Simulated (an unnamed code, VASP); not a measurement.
# Li: VASP beside the unnamed code, part 2 of 2

Wanted: the spread between two codes on one cell, functional and k mesh. The cell is taken from a series of runs on this material, whose earlier steps may have relaxed, scaled, displaced or heated it; both programs get it as it stands.

VASP 6.6.1 and the unnamed code.

So far: The structure; VASP: zone-centre phonons, PBE.

**3. The unnamed code: zone-centre phonons, PBE**

Level of this step: the unnamed code beside VASP: Kohn-Sham DFT, plane waves, PBE (unnamed code).

The unnamed code runs on its default PAW (the set named soft_2) files.

The same cell, functional, mesh and smearing now go to the unnamed code, which takes its cutoff from its data sets.

The input, input.yaml:

```yaml
crystal:
  lattice:
    - [2.9749506271, 0.0, 0.0]
    - [0.0, 2.9749506271, 0.0]
    - [0.0, 0.0, 32.4359833239]
  atoms:
    - { symbol: Li, position: [0.0, 0.0, 0.1864510301] }
    - { symbol: Li, position: [0.5, 0.5, 0.2541930028] }
    - { symbol: Li, position: [0.0, 0.0, 0.3219349755] }
  periodic: [true, true, false]
kpoints:
  mp_grid: { grid: [12, 12, 1] }
hamiltonian:
  xc: pbe
scf:
  occupations: { method: methfessel_paxton, width: 0.15 }
output:
  eigenvalues: true
phonons:
  method: dfpt
  qmesh: [4, 4, 1]
  temperatures: { t_max: 1000, t_step: 50 }
  qpath:
    path: [[0.0, 0.0, 0.0], [0.0, 0.5, 0.0], [0.5, 0.5, 0.0], [0.0, 0.0, 0.0]]
    npoints: 10
```

Run with:

```console
$ dft run input.yaml --threads 8 --pin off --max-ram 14336MiB --backend cpu --events-out ev --progress --plain --runs-dir out
```

Numbers of over 12 decimals in the logs are rounded to 6 here.

What it wrote:

```text
Warning: crystal.symmetry: narrowed to the stabiliser of the run's FFT grids — unitary ops 16 → 8. A phonons.method: dfpt run fills in the rows of the dynamical matrix that it does not solve by its symmetry operations, which is exact only for operations that map its FFT grids onto themselves: filled in by any other, the frequencies could depend on the order in which like atoms are typed, or, by more than the grids' own error, on where the crystal sits among the grids' points. Excluded: 8 operations. The run can therefore solve more perturbations, solve them on more k-points, or both, and cost more. [rest of the remark cut]
Engine: dft, x86_64-unknown-linux-gnu
Pseudopotentials: kind: paw
Pseudopotential: Li, paw, valence charge 3, recommended cutoff 420 eV (normal), Li.paw
Functional definition: PBE
  parameter kappa = 0.804
  parameter beta = 0.066725
  exchange = pbe_x(kappa = kappa, mu = beta*pi^2/3)
  correlation = pbe_c(beta = beta)
Crystal: 3 atoms, lattice volume = 287.069 Å³
Basis set: ecut = 420 eV, 5441 PW (Γ), exchange–correlation on 40×40×450 points (8 copies of the dense FFT grid, shifted against one another)
Bands: 9, of which v1, the nominal top of the filled ones, is band 5 counted from 1 (4 counted from 0)
Symmetry: 16 space group operations
k-points: 28 of 144 (irreducible under 8 space group operations)
Non-local potential: Li, projectors of the file, l = 0: 3, l = 1: 2, l = 2: 1
PAW form: soft (Blöchl's): semilocal exchange-correlation on the pseudo side does not see the compensation charge
PAW one-centre angular grid: Li, 110 points (default); XC on 64 Gauss nodes
Initial density: superposition of atomic densities (neutral atoms: chi_scale 0, normalization atom), corrected by the library's trained network
Initial wavefunctions: pseudopotential atomic-orbital guess
Functional: x = pbe(κ = 0.804, μ = 0.219515), c = pbe(β = 0.066725)
SCF iter   1: F=—  HF=-613.515834 eV  |F-HF|=—  |Δ(HF+E_count)|=         —  Δρ=6.39e-4  dr2=2.06e-2  ethr=1.77e-3  ⟨swp⟩=7.7  Hψ=2259  notcnv=0
preconditioner: auto → LDOS  [metal: Δε(μ)=0.110 eV  Ē_g=3.979 eV  σ=0.150 eV  W_gap=0.47  n_scr=14 (ndim 8)  ℏωp=3.8 eV  f_vac=0.699  D(μ)=1.84/eV (n_scr^D=10)  β→1.0]
SCF iter   2: F=—  HF=-613.513199 eV  |F-HF|=—  |Δ(HF+E_count)|=   2.63e-3  S|Δr|=    0.00e0  Δρ=3.03e-4  dr2=9.19e-4  ethr=2.28e-4  ⟨swp⟩=1.4  Hψ=495  notcnv=0
SCF iter   3: F=—  HF=-613.513786 eV  |F-HF|=—  |Δ(HF+E_count)|=   5.86e-4  S|Δr|=    0.00e0  Δρ=1.07e-4  dr2=3.36e-4  ethr=1.02e-5  ⟨swp⟩=1.6  Hψ=299  notcnv=0
SCF iter   4: F=—  HF=-613.513838 eV  |F-HF|=—  |Δ(HF+E_count)|=   5.25e-5  S|Δr|=    0.00e0  Δρ=3.25e-5  dr2=1.06e-5  ethr=3.73e-6  ⟨swp⟩=1.5  Hψ=268  notcnv=0
SCF iter   5: F=—  HF=-613.513846 eV  |F-HF|=—  |Δ(HF+E_count)|=   7.91e-6  S|Δr|=    0.00e0  Δρ=7.80e-6  dr2=6.00e-7  ethr=1.18e-7  ⟨swp⟩=1.8  Hψ=287  notcnv=0
SCF iter   6: F=—  HF=-613.513839 eV  |F-HF|=—  |Δ(HF+E_count)|=   6.96e-6  S|Δr|=    0.00e0  Δρ=1.01e-6  dr2=3.79e-9  ethr=6.67e-9  ⟨swp⟩=1.6  Hψ=273  notcnv=0
SCF iter   7: F=—  HF=-613.513839 eV  |F-HF|=—  |Δ(HF+E_count)|=   1.44e-8  S|Δr|=    0.00e0  Δρ=2.21e-7  dr2=1.46e-10  ethr=4.21e-11  ⟨swp⟩=2.4  Hψ=348  notcnv=0
SCF iter   8: F=-613.513839 eV  HF=-613.513839 eV  |F-HF|=6.04e-11  |Δ(HF+E_count)|=   1.00e-9  S|Δr|=    0.00e0  Δρ=3.01e-8  dr2=2.04e-12  ethr=1.00e-12  ⟨swp⟩=9.6  Hψ=1395  notcnv=0
SCF 1 converged in 8 iterations: F = -613.513839 eV  dr2 = 2.04e-12
  greatest PAW one-centre occupation: 1.000 electrons in one spin orbital (limit 2), on the Li atom at site 2 (counted from 0), in its partial waves of l = 0
phonons: the bands overlap, so this run is a metal and interpolates without the dipole-dipole term. If the crystal is really an insulator or semiconductor, its LO-TO splitting is missing
NSCF: frozen V_eff on 28 k-points
NSCF: frozen V_eff on 49 k-points
DFPT response loops at q = (0, 0, 0) (fractional): preconditioner auto → none (partly filled bands, converged f_vac=0.693); β = 0.50; Broyden in place of MSR1
NSCF: frozen V_eff on 168 k-points
DFPT response loops at q = (0, 0.25, 0) (fractional): mixed as the last ones told, above
NSCF: frozen V_eff on 98 k-points
DFPT response loops at q = (0, -0.5, 0) (fractional): mixed as the last ones told, above
NSCF: frozen V_eff on 288 k-points
DFPT response loops at q = (0.25, 0.25, 0) (fractional): mixed as the last ones told, above
NSCF: frozen V_eff on 168 k-points
DFPT response loops at q = (0.25, -0.5, 0) (fractional): mixed as the last ones told, above
NSCF: frozen V_eff on 98 k-points
DFPT response loops at q = (-0.5, -0.5, 0) (fractional): mixed as the last ones told, above
SCF converged after 8 iterations
Stability not checked: this state was not tested for a lower state beside it, because cold or Methfessel-Paxton smearing, or corrected tetrahedra, fill the levels in a way that the test cannot read (fill_not_monotonic; see scf.lower_state_search)
Free energy (F): -613.513839 eV
Harris-Foulkes:  -613.513839 eV  (|F-HF|=6.04e-11)
Internal energy: -613.512445 eV  (E = F + TS)
E sigma→0 (E₀):  -613.513491 eV
Entropy (-TS):   -0.001395 eV (-0.465 meV/atom)
Fermi energy:    -3.264906 eV
--- Per-component energies (eV) ---
  E_band       = -313.873061
  E_kinetic    = 63.101431
  E_local      = -5348.876203  (includes V_loc(G=0)·N_el)
  E_nonlocal   = -99.755373
  E_hartree    = 2573.813941
  E_xc         = -29.618496
  E_vxc        = -38.105757  (∫ρ·V_xc dr)
  E_paw        = -63.010176  (= ΣΔE_a)
  E_vpaw       = -37.865078  (= ΣTr[D̂ρ^β])
  E_aug_tail   = 0.000028  (compensation charges beyond the density's cutoff)
  E_ewald      = 2290.832404
  E_smearing   = -0.001395  (= −TS)
  E_closure    = -0.000000  (closes the sum)
  Σ components = -613.513839   (vs F -613.513839, Δ=0.00e0)
--- Band table (eV; the first three rows and the last of 28) ---
  k-point 0: bands = ["-50.2369", "-50.2367", "-49.6557", "-6.5372", "-5.3779", "-3.7229", "-2.5924", "-0.3459", "-0.1226"]
  k-point 1: bands = ["-50.2363", "-50.2362", "-49.6551", "-6.4502", "-5.2894", "-3.6244", "-2.4767", "-0.2397", "-0.0058"]
  k-point 2: bands = ["-50.2348", "-50.2347", "-49.6536", "-6.1896", "-5.0268", "-3.3360", "-2.1302", "0.0630", "0.3445"]
  k-point 27: bands = ["-50.2207", "-50.2207", "-49.6393", "-1.0751", "-1.0751", "0.3369", "0.3369", "1.5264", "1.8675"]
--- Phonons (Γ-DFPT): 6 representative perturbations + reference (Σ response iterations 23) ---
  ASR residual: 3.772e-5 → 0.000e0 eV/Å²; symmetrization residual: 3.615e-7 eV/Å²
  The last average, over the group as it would stand without the narrowing to the FFT grids, took up to 1.556e-6 eV/Å² of the zone centre's force constants
  ASR residual per site (eV/Å²): 3.72e-5 2.45e-5 3.77e-5
  Γ frequencies (cm⁻¹): 0.00 0.00 0.00 100.43 100.43 168.53 198.82 198.82 302.72
--- Phonons (arbitrary-q DFPT): 6 irreducible q on the 4×4×1 mesh ---
  q = [0.0000, 0.0000, 0.0000] (star 1, of the zone-centre solve; hermiticity 4.64e-7, symmetrization 2.64e-13, taken by the last average 9.98e-7): -0.00 0.00 0.00 100.43 100.43 168.53 198.82 198.82 302.72
  q = [0.0000, 0.2500, 0.0000] (star 4, 9 solved perturbations on 84 of 144 k-point pairs; hermiticity 2.87e-7, symmetrization 2.20e-9, taken by the last average 1.48e-6): -28.77 76.64 92.70 131.90 132.87 205.72 226.11 274.74 303.20
  q = [0.0000, -0.5000, 0.0000] (star 2, 9 solved perturbations on 49 of 144 k-point pairs; hermiticity 3.75e-7, symmetrization 1.06e-7, taken by the last average 3.77e-7): 24.28 26.12 118.87 128.30 205.46 226.41 286.85 314.65 314.66
  q = [0.2500, 0.2500, 0.0000] (star 4, 6 solved perturbations in 666 linear systems a pass and spin channel, the states on 144 of 144 k-point pairs; hermiticity 7.71e-7, symmetrization 2.51e-9, taken by the last average 4.84e-7): 114.97 128.42 195.81 202.12 204.58 250.54 257.18 285.27 297.50
  q = [0.2500, -0.5000, 0.0000] (star 4, 9 solved perturbations on 84 of 144 k-point pairs; hermiticity 5.22e-7, symmetrization 1.51e-7, taken by the last average 2.78e-7): 125.26 178.70 229.92 229.95 232.41 236.62 304.17 311.21 322.88
  q = [-0.5000, -0.5000, 0.0000] (star 1, 6 solved perturbations in 231 linear systems a pass and spin channel, the states on 49 of 144 k-point pairs; hermiticity 4.40e-7, symmetrization 4.34e-8, taken by the last average 1.03e-7): 140.88 160.45 247.64 290.28 290.28 326.97 326.97 348.93 348.93
  sum rule: each row above includes the acoustic sum rule's correction from the zone centre's row sums; it moved no ω² by more than (1.22 cm⁻¹)²
  mesh force constants: q→R imaginary residual 2.61e-18; ASR residual 3.772e-5 → 0.000e0 eV/Å²; symmetrization residual 4.441e-16 eV/Å²
  interpolated dispersion: 31 rows × 9 modes
  density of states and harmonic sums: on the 24×24×1 q-mesh, interpolated from the force constants of a 4×4×1 supercell (no non-analytic term)
  largest difference from the sums on the solved wave vectors: F 6.18e-2 eV, S 8.82e-5 and C_V 2.65e-5 eV/K
  zero-point energy: 0.113679 eV/cell   skipped modes (ω ≤ 0): 18, of them read as no rigid motion or as one in doubt: 15 (1.250e-1 modes/cell left out, lowest -36.26 cm⁻¹)   left out of the sums: 1.45e-2 of the cell's modes: C_V's classical limit lies that fraction below 3 k_B per atom; for a crystal, a wire or a layer, F and S can be off by more, and a phonons.interpolated_qmesh denser along its periods is the remedy for the sampling
```

The job ended after 51 s (8 threads of Intel Xeon Platinum 8488C (Sapphire Rapids), shared host; peak memory 1.3 GiB).

**4. Comparison**

Known differences besides the potentials themselves: the unnamed code cuts the interaction across the vacuum, VASP repeats the sheet without a dipole correction; VASP's run holds the zone centre alone; the cutoff is 420 eV in the unnamed code and 750 eV in VASP. Total energies have different zeros and are not compared.

The two programs side by side:

| quantity | unnamed code | VASP | difference |
| --- | --- | --- | --- |
| optical mode 1 to 2 (cm⁻¹) | 100.4 | 104.0 | -3.40 % |
| optical mode 3 (cm⁻¹) | 168.5 | 169.6 | -0.63 % |
| optical mode 4 to 5 (cm⁻¹) | 198.8 | 200.8 | -0.98 % |
| optical mode 6 (cm⁻¹) | 302.7 | 306.8 | -1.33 % |

Modes are paired by rising frequency, not by their patterns, so a pair may set unlike modes beside each other; they are those without the splitting of longitudinal modes. Where the cell holds vacuum, a pressure given here is an average over it and none of the material.

**5. Outcome**

```
r.m.s. difference of the optical zone-centre modes, each program's sorted by frequency (zone-centre phonons, PBE) : 2.9 cm⁻¹
difference in optical mode 1 to 2 (zone-centre phonons, PBE)                                                      : -3.4 %
```

In words: The r.m.s. difference of the optical zone-centre modes, each program's sorted by frequency is 2.9 cm⁻¹ (zone-centre phonons, PBE). Among the rows given in per cent, the largest difference of the zone-centre phonons, PBE pair is in optical mode 1 to 2, -3.4 %. Such differences can come from data sets, numerical settings and the points named under the comparisons, not from the functional's error against experiment.

[Lines on the potential files, build, host, timing and source positions are cut from VASP's logs without a mark.]

[Logs are printed without paths, hosts, clocks, repeated set-up lines and the standing remarks that a program may print on its own settings, such as how far it seeks lower states.]

[Hosts, paths, dates, database ids (printed as entryN), source tags and the programs' standing remarks are cut or masked in the printed files.]

[VASP runs that did not converge can be left out without a line of their own.]
